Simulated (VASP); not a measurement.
# AgBr in VASP: a series of runs

AgBr is run at these levels: PBE; tasks: single point.

All numbers are computed with VASP 6.6.1; they aren't measurements. Logs are shortened: lines on timing, memory, paths and dates and some standing lists are left out, and cuts for length are marked.

## 1. The cell of the first run

The cell holds a slab with vacuum, 6 atoms: a = 4.080 Å, b = 4.080 Å, c = 23.770 Å, α = 90.00°, β = 90.00°, γ = 90.00°.

## 2. Single point, PBE

The input, INCAR:

```
PREC = Accurate
ENCUT = 520
EDIFF = 1E-7
ISMEAR = 0
SIGMA = 0.01
LREAL = False
LASPH = True
NELM = 80
ALGO = Normal
ISIF = 2
LWAVE = False
LCHARG = False
LDIPOL = True
IDIPOL = 3
DIPOL = 0.5 0.5 0.500
GGA = PE
NBANDS = 36
```

The input, KPOINTS:

```
regular mesh
0
Gamma
  6 6 1
```

The input, POSCAR:

```
AgBr
1.0
    4.0800061300      0.0000000000      0.0000000000
    0.0000000000      4.0800061300      0.0000000000
    0.0000000000      0.0000000000     23.7700000000
Ag Br
3 3
Direct
    0.5000000000      0.5000000000      0.3792165028
    0.0000000000      0.0000000000      0.4999999990
    0.5000000000      0.5000000000      0.6207834984
    0.0000000000      0.0000000000      0.3724833308
    0.5000000000      0.5000000000      0.5000000009
    0.0000000000      0.0000000000      0.6275166681
```

Potentials or basis: VASP PAW PBE potentials, release 64 (Ag, Br).

Started as:

```
> cat potpaw_PBE.64/Ag/POTCAR potpaw_PBE.64/Br/POTCAR > POTCAR
> mpirun -np 1 vasp_std > vasp.out
```

OUTCAR:

```text
PREC = Accurate
   ENCUT = 520
   EDIFF = 1E-7
   ISMEAR = 0
   LREAL = False
   LASPH = True
   NELM = 80
   ISIF = 2
   GGA = PE

 ion  position               nearest neighbor table
   1  0.500  0.500  0.379-   5 2.87   4 2.89   4 2.89   4 2.89   4 2.89
   2  0.000  0.000  0.500-   5 2.89   5 2.89   5 2.89   5 2.89   4 3.03   6 3.03
   3  0.500  0.500  0.621-   5 2.87   6 2.89   6 2.89   6 2.89   6 2.89
   4  0.000  0.000  0.372-   1 2.89   1 2.89   1 2.89   1 2.89   2 3.03
   5  0.500  0.500  0.500-   3 2.87   1 2.87   2 2.89   2 2.89   2 2.89   2 2.89
   6  0.000  0.000  0.628-   3 2.89   3 2.89   3 2.89   3 2.89   2 3.03

  LATTYP: Found a simple tetragonal cell.
 ALAT       =     4.0800061300
 C/A-ratio  =     5.8259716389

  Lattice vectors:

 A1 = (   4.0800061300,   0.0000000000,   0.0000000000)
 A2 = (   0.0000000000,   4.0800061300,   0.0000000000)
 A3 = (   0.0000000000,   0.0000000000,  23.7700000000)

Analysis of symmetry for initial positions (statically):
=====================================================================
 Subroutine PRICEL returns:
 Original cell was already a primitive cell.

 Routine SETGRP: Setting up the symmetry group for a
 simple tetragonal supercell.

 Subroutine GETGRP returns: Found 16 space group operations
 (whereof 16 operations were pure point group operations)
 out of a pool of 16 trial point group operations.

The static configuration has the point symmetry D_4h.

Analysis of symmetry for dynamics (positions and initial velocities):
=====================================================================
 Subroutine PRICEL returns:
 Original cell was already a primitive cell.

 Routine SETGRP: Setting up the symmetry group for a
 simple tetragonal supercell.

 Subroutine GETGRP returns: Found 16 space group operations
 (whereof 16 operations were pure point group operations)
 out of a pool of 16 trial point group operations.

The dynamic configuration has the point symmetry D_4h.

 Subroutine INISYM returns: Found 16 space group operations
 (whereof 16 operations are pure point group operations),
 and found     1 'primitive' translations

----------------------------------------------------------------------------------------

                                     Primitive cell

  volume of cell :     395.6861

  direct lattice vectors                    reciprocal lattice vectors
     4.080006130  0.000000000  0.000000000     0.245097671  0.000000000  0.000000000
     0.000000000  4.080006130  0.000000000     0.000000000  0.245097671  0.000000000
     0.000000000  0.000000000 23.770000000     0.000000000  0.000000000  0.042069836

  length of vectors
     4.080006130  4.080006130 23.770000000     0.245097671  0.245097671  0.042069836

  position of ions in fractional coordinates (direct lattice)
     0.500000000  0.500000000  0.379216503
     0.000000000  0.000000000  0.499999999
     0.500000000  0.500000000  0.620783498
     0.000000000  0.000000000  0.372483331
     0.500000000  0.500000000  0.500000001
     0.000000000  0.000000000  0.627516668

  ion indices of the primitive-cell ions
   primitive index   ion index
                 1           1
                 2           2
                 3           3
                 4           4
                 5           5
                 6           6

----------------------------------------------------------------------------------------

 KPOINTS: regular mesh

Automatic generation of k-mesh.
 Grid dimensions read from file:
 generate k-points for:    6    6    1

 Generating k-lattice:

  Cartesian coordinates                     Fractional coordinates (reciprocal lattice)
     0.040849612  0.000000000  0.000000000     0.166666667  0.000000000  0.000000000
     0.000000000  0.040849612  0.000000000     0.000000000  0.166666667  0.000000000
     0.000000000  0.000000000  0.042069836     0.000000000  0.000000000  1.000000000

  Length of vectors
     0.040849612  0.040849612  0.042069836

  Shift w.r.t. Gamma in fractional coordinates (k-lattice)
     0.000000000  0.000000000  0.000000000

 Subroutine IBZKPT returns following result:
 ===========================================

 Found     10 irreducible k-points:

 Following reciprocal coordinates:
            Coordinates               Weight
  0.000000  0.000000  0.000000      1.000000
  0.166667  0.000000  0.000000      4.000000
  0.333333  0.000000  0.000000      4.000000
  0.500000  0.000000  0.000000      2.000000
  0.166667  0.166667  0.000000      4.000000
  0.333333  0.166667  0.000000      8.000000
  0.500000  0.166667  0.000000      4.000000
  0.333333  0.333333  0.000000      4.000000
  0.500000  0.333333  0.000000      4.000000
  0.500000  0.500000  0.000000      1.000000
   k-points           NKPTS =     10   k-points in BZ     NKDIM =     10   number of bands    NBANDS=     36
   number of dos      NEDOS =    301   number of ions     NIONS =      6
   total plane-waves  NPLWV = 162000
   dimension x,y,z NGX =    30 NGY =   30 NGZ =  180
   dimension x,y,z NGXF=    60 NGYF=   60 NGZF=  360
   ions per type =               3   3
   NGX,Y,Z   is equivalent  to a cutoff of  12.22, 12.22, 12.59 a.u.
   NGXF,Y,Z  is equivalent  to a cutoff of  24.45, 24.45, 25.18 a.u.
 SYSTEM =  unknown system
   PREC   = accura    normal or accurate (medium, high low for compatibility)
   ISTART =      0    job   : 0-new  1-cont  2-samecut
   ICHARG =      2    charge: 1-file 2-atom 10-const
   ISPIN  =      1    spin polarized calculation?
   LNONCOLLINEAR =      F non collinear calculations
   LSORBIT =      F    spin-orbit coupling
   LASPH  =      T    aspherical Exc in radial PAW
   ENCUT  =  520.0 eV  38.22 Ry    6.18 a.u.   7.59  7.59 44.20*2*pi/ulx,y,z
   NELM   =     80;   NELMIN=  2; NELMDL= -5     # of ELM steps
   EDIFF  = 0.1E-06   stopping-criterion for ELM
   LREAL  =      F    real-space projection
   EDIFFG = 0.1E-05   stopping-criterion for IOM
   NSW    =      0    number of steps for IOM
   IBRION =     -1    ionic relax: 0-MD 1-quasi-New 2-CG
   NFREE  =      0    steps in history (QN), initial steepest desc. (CG)
   ISIF   =      2    stress and relaxation
   ISYM   =      2    0-nonsym 1-usesym 2-fastsym
   POTIM  = 0.5000    time-step for ionic-motion
   TEBEG  =    0.0;   TEEND  =   0.0 temperature during run
   PSTRESS=    0.0 pullay stress
   NELECT =      54.0000    total number of electrons
   NUPDOWN=      -1.0000    fix difference up-down
   EMIN   =  10.00;   EMAX   =-10.00  energy-range for DOS
   EFERMI =   0.00;   METHOD = LEGACY
   ISMEAR =     0;   SIGMA  =   0.01  broadening in eV -4-tet -1-fermi 0-gaus
   EFERMI_NEDOS =   21; number of points for ismear=-14 and -15
   IALGO  =     38    algorithm
   IMIX   =      4    mixing-type and parameters
     AMIX     =   0.40;   BMIX     =  1.00
     AMIX_MAG =   1.60;   BMIX_MAG =  1.00
  volume/ion in A,a.u.               =      65.95       445.04
  Fermi-wavevector in a.u.,A,eV,Ry     =   0.842861  1.592776  9.665772  0.710414
  Thomas-Fermi vector in A             =   1.957635
   LORBIT       =      0    0 simple, 1 ext, 2 COOP (PROOUT), +10 PAW based schemes
   GGA     = PE    functional components
   LHFCALC =     F    Hartree Fock is set to
   AEXX    =    0.0000 exact exchange contribution
   IVDW    =     0    specifies the selected vdW correction
   LEPSILON=     F    determine dielectric tensor
   LRPA    =     F    only Hartree local field effects (RPA)
 non-spin polarized calculation
 Gauss-broadening in eV      SIGMA  =   0.01
  energy-cutoff  :      520.00
  volume of cell :      395.69
 maximum number of plane-waves:     10697
   NGX = 15   NGY = 15   NGZ = 89

 number of electron      53.9999998 magnetization

 dipolmoment           0.000000      0.000000      0.000000 electrons x Angstroem

 Free energy of the ion-electron system (eV)
  ---------------------------------------------------
  ext. energy  EPLUGINS =         0.00000000
  ---------------------------------------------------
  free energy    TOTEN  =       -14.78484493 eV

  energy without entropy =      -14.78484493  energy(sigma->0) =      -14.78484493

 E-fermi :  -2.1273     XC(G=0):  -4.0803

 val. band max:       -2.1806006040   @ k =   0.5000   0.0000   0.0000
 cond. band min:      -1.3326648705   @ k =   0.0000   0.0000   0.0000
 fundamental gap:      0.8479357335
 Fermi energy:        -2.1273370824

 k-point     1 :       0.0000    0.0000    0.0000
  band No.  band energies     occupation
      1     -17.0644      2.00000
      2     -16.6613      2.00000
      3     -16.6211      2.00000
      4      -6.3875      2.00000
      5      -5.6053      2.00000
      6      -5.1651      2.00000
[... 28 lines left out ...]
     35       4.7893      0.00000
     36       5.1615      0.00000

 k-point     2 :       0.1667    0.0000    0.0000
  band No.  band energies     occupation
      1     -17.0133      2.00000
      2     -16.6176      2.00000
      3     -16.5877      2.00000
      4      -6.4075      2.00000
      5      -5.9024      2.00000
      6      -5.6428      2.00000
[... 28 lines left out ...]
     35       4.6636      0.00000
     36       4.7098      0.00000

 k-point     3 :       0.3333    0.0000    0.0000
  band No.  band energies     occupation
      1     -16.9050      2.00000
      2     -16.5269      2.00000
      3     -16.5213      2.00000
      4      -6.7391      2.00000
      5      -6.6708      2.00000
      6      -6.3962      2.00000
[... 28 lines left out ...]
     35       4.3078      0.00000
     36       4.8038      0.00000
[... 196 lines left out ...]
 k-point     9 :       0.5000    0.3333    0.0000
  band No.  band energies     occupation
      1     -16.8019      2.00000
      2     -16.4430      2.00000
      3     -16.4347      2.00000
      4      -6.4252      2.00000
      5      -6.2775      2.00000
      6      -6.2278      2.00000
[... 28 lines left out ...]
     35       5.4421      0.00000
     36       5.4906      0.00000

 k-point    10 :       0.5000    0.5000    0.0000
  band No.  band energies     occupation
      1     -16.7866      2.00000
      2     -16.4276      2.00000
      3     -16.4194      2.00000
      4      -6.1411      2.00000
      5      -6.1411      2.00000
      6      -5.9599      2.00000
[... 28 lines left out ...]
     35       5.4509      0.00000
     36       5.4509      0.00000

------------------------ aborting loop because EDIFF is reached ----------------------------------------

 vacuum level on the upper side and lower side of the slab       (xc-potential included)        -0.063        -0.063

  FORCE on cell =-STRESS in cart. coord.  units (eV):
  Direction    XX          YY          ZZ          XY          YZ          ZX
  --------------------------------------------------------------------------------------
  -------------------------------------------------------------------------------------
  Total       -1.1274366     -1.1274366     -0.0468753      0.0000000      0.0000000     -0.0000000
  in kB       -4.5651168     -4.5651168     -0.1898032      0.0000000      0.0000000     -0.0000000
  external PRESSURE =      -3.1066789 kB  Pullay stress =       0.0000000 kB

 VOLUME and BASIS-vectors are now :
 -----------------------------------------------------------------------------
  energy-cutoff  :      520.00
  volume of cell :      395.69
      direct lattice vectors                 reciprocal lattice vectors
     4.080006130  0.000000000  0.000000000     0.245097671  0.000000000  0.000000000
     0.000000000  4.080006130  0.000000000     0.000000000  0.245097671  0.000000000
     0.000000000  0.000000000 23.770000000     0.000000000  0.000000000  0.042069836

 POSITION                                       TOTAL-FORCE (eV/Angst)
 -----------------------------------------------------------------------------------
      2.04000      2.04000      9.01398         0.000000     -0.000000      0.002524
      0.00000      0.00000     11.88500         0.000000      0.000000     -0.000000
      2.04000      2.04000     14.75602         0.000000      0.000000     -0.002524
      0.00000      0.00000      8.85393         0.000000     -0.000000      0.000385
      2.04000      2.04000     11.88500         0.000000      0.000000     -0.000000
      0.00000      0.00000     14.91607        -0.000000     -0.000000     -0.000385
 -----------------------------------------------------------------------------------
    total drift:                                0.000000      0.000000      0.000003

  FREE ENERGIE OF THE ION-ELECTRON SYSTEM (eV)
  ---------------------------------------------------
  free  energy   TOTEN  =       -14.7848449269 eV

  energy  without entropy=      -14.7848449269  energy(sigma->0) =      -14.78484493

 vacuum level on the upper side and lower side of the slab         3.170         3.170
```

Wall time 2.7 min (1 thread of Intel Xeon Platinum 8488C (Sapphire Rapids), shared host); peak memory 0.44 GiB.

What came out:

```
Free energy            : -14.7848 eV
Band gap on the k mesh : 0.85 eV (least direct gap 2.31 eV)
```

Forces on the atoms (eV/Å):
```
Ag   0.000  0.000  0.003
Ag   0.000  0.000  0.000
Ag   0.000  0.000 -0.003
Br   0.000  0.000  0.000
Br   0.000  0.000  0.000
Br   0.000  0.000  0.000
```

Levels at points of the mesh, in eV from the valence-band top:
```csv
k point,band 24,band 25,band 26,band 27,band 28,band 29,band 30,band 31
"(0.00, 0.00, 0.00)",-1.80,-1.80,-1.73,-1.46,0.85,1.81,2.06,4.89
"(0.50, 0.00, 0.00)",-0.71,-0.10,-0.02,0.00,3.97,4.18,4.85,4.91
"(0.50, 0.50, 0.00)",-2.27,-2.02,-1.78,-1.55,1.60,2.36,2.37,6.73
```

## 3. Single point, PBE

The input, INCAR:

```
  PREC = Accurate
  ENCUT = 520
  EDIFF = 1E-6
  ISMEAR = 0
  SIGMA = 0.01
  LREAL = False
  LASPH = True
  NELM = 60
  ALGO = Normal
  ISIF = 2
  LWAVE = False
  LCHARG = True
  LDIPOL = True
  IDIPOL = 3
  DIPOL = 0.5 0.5 0.500
  GGA = PE
  LELF = True
  LVHAR = True
  LVACPOTAV = True
  EFIELD = -0.05
  NBANDS = 56
```

KPOINTS is that of step 2.

The input, POSCAR:

```
AgBr
1.0
    4.0800061300      0.0000000000      0.0000000000
    0.0000000000      4.0800061300      0.0000000000
    0.0000000000      0.0000000000     29.5400000000
Ag Br
5 5
Direct
    0.5000000000      0.5000000000      0.3035921835
    0.0000000000      0.0000000000      0.3971966880
    0.5000000000      0.5000000000      0.5000928137
    0.0000000000      0.0000000000      0.6031489344
    0.5000000000      0.5000000000      0.6965756349
    0.0000000000      0.0000000000      0.2962778961
    0.5000000000      0.5000000000      0.4003749075
    0.0000000000      0.0000000000      0.4998551251
    0.5000000000      0.5000000000      0.5994436810
    0.0000000000      0.0000000000      0.7034421360
```

Potentials or basis: VASP PAW PBE potentials, release 64 (Ag, Br).

Started as:

```
> cat potpaw_PBE.64/Ag/POTCAR potpaw_PBE.64/Br/POTCAR > POTCAR
> mpirun -np 1 vasp_std > vasp.out
```

Run time: 6.4 min. Hardware: 1 thread of Intel Xeon Platinum 8488C (Sapphire Rapids), shared host; peak memory 0.55 GiB.

It converged, with:

| Property | Result |
| --- | --- |
| Free energy | -24.7922 eV |
| Band gap on the k mesh | 0.74 eV (least direct gap 2.21 eV) |

Forces on the atoms (eV/Å):
```
Ag   0.000  0.000  0.002
Ag   0.000  0.000  0.000
Ag   0.000  0.000  0.000
Ag   0.000  0.000  0.000
Ag   0.000  0.000 -0.002
Br   0.000  0.000  0.001
Br   0.000  0.000  0.000
Br   0.000  0.000  0.000
Br   0.000  0.000  0.000
Br   0.000  0.000 -0.001
```

Levels at points of the mesh, in eV from the valence-band top:
```csv
k point,band 41,band 42,band 43,band 44,band 45,band 46,band 47,band 48,band 49,band 50
"(0.00, 0.00, 0.00)",-1.83,-1.79,-1.79,-1.50,-1.47,0.74,1.28,1.74,2.35,2.37
"(0.50, 0.00, 0.00)",-0.15,-0.11,-0.10,-0.09,0.00,3.83,3.97,4.31,4.38,4.84
"(0.50, 0.50, 0.00)",-2.22,-1.97,-1.72,-1.65,-1.57,1.57,1.91,1.92,2.77,2.84
```

Caveat: semilocal functionals underestimate gaps, and a narrow one can read as zero.
